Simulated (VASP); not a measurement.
Level of theory: r2SCAN meta-GGA, VASP's PBE PAW potentials (set 64) (plane waves; VASP).

VASP ran on this input.

### INCAR
```
# general
SYSTEM  = SnSe
PREC    = Accurate
ENCUT   = 400
LREAL   = .FALSE.
LASPH   = .TRUE.

# electronic loop
EDIFF   = 1E-7
NELM    = 100
ALGO    = Normal
LMAXMIX = 4
LMIXTAU = .TRUE.

# smearing
ISMEAR  = -5

# functional
METAGGA = R2SCAN

# ions
ISIF    = 2

# output
LWAVE   = .FALSE.
LCHARG  = .FALSE.
LORBIT  = 11
NEDOS   = 601
```

### KPOINTS_OPT
```
k-points along high-symmetry lines
10
Line-mode
Reciprocal
  0.000000   0.000000   0.000000 ! GAMMA
  0.500000   0.000000   0.500000 ! X

  0.500000   0.000000   0.500000 ! X
  0.625000   0.250000   0.625000 ! U

  0.375000   0.375000   0.750000 ! K
  0.000000   0.000000   0.000000 ! GAMMA

  0.000000   0.000000   0.000000 ! GAMMA
  0.500000   0.500000   0.500000 ! L

  0.500000   0.500000   0.500000 ! L
  0.500000   0.250000   0.750000 ! W

  0.500000   0.250000   0.750000 ! W
  0.500000   0.000000   0.500000 ! X
```

File KPOINTS:
```
kpoints
0
G
 9 9 9
0 0 0
```

### POSCAR
```
SnSe
4.2551180
  0.0000000000   0.7071068568   0.7071068568
  0.7071068568   0.0000000000   0.7071068568
  0.7071068568   0.7071068568   0.0000000000
Se Sn
1 1
Cartesian
  0.7071068568   0.0000000000   0.7071068568
  0.7071068568   0.7071068568   0.7071068568
```

POTCAR, in this order: Se Sn_d (PBE.64 set). Program: vasp_std.

Unless said otherwise, spin-orbit coupling is left out, though it shifts the bands of the heavy elements here.

Estimate the energy per atom (σ→0).

```
Item                                          Value
----------------------------------  ---------------
energy per atom (σ→0)               -19.937 eV/atom
```

### OSZICAR
```
...
DAV:  20    -0.398730745427E+02    0.12993E-05   -0.81256E-08   628   0.311E-03    0.515E-04
DAV:  21    -0.398730748830E+02   -0.34025E-06   -0.86298E-09   508   0.124E-03    0.290E-04
DAV:  22    -0.398730747459E+02    0.13710E-06   -0.58968E-09   502   0.840E-04    0.983E-05
DAV:  23    -0.398730749092E+02   -0.16329E-06   -0.27252E-09   490   0.565E-04    0.242E-05
DAV:  24    -0.398730748498E+02    0.59385E-07   -0.82306E-10   490   0.313E-04
   1 F= -.39873075E+02 E0= -.39873075E+02  d E =0.000000E+00
       N       E                     dE             ncg
       N       E                     dE             ncg
```

The structure was generated: SnSe was put into the rocksalt type (Fm-3m), which need not be its known phase. It was relaxed first, which changed the volume by +14 %.
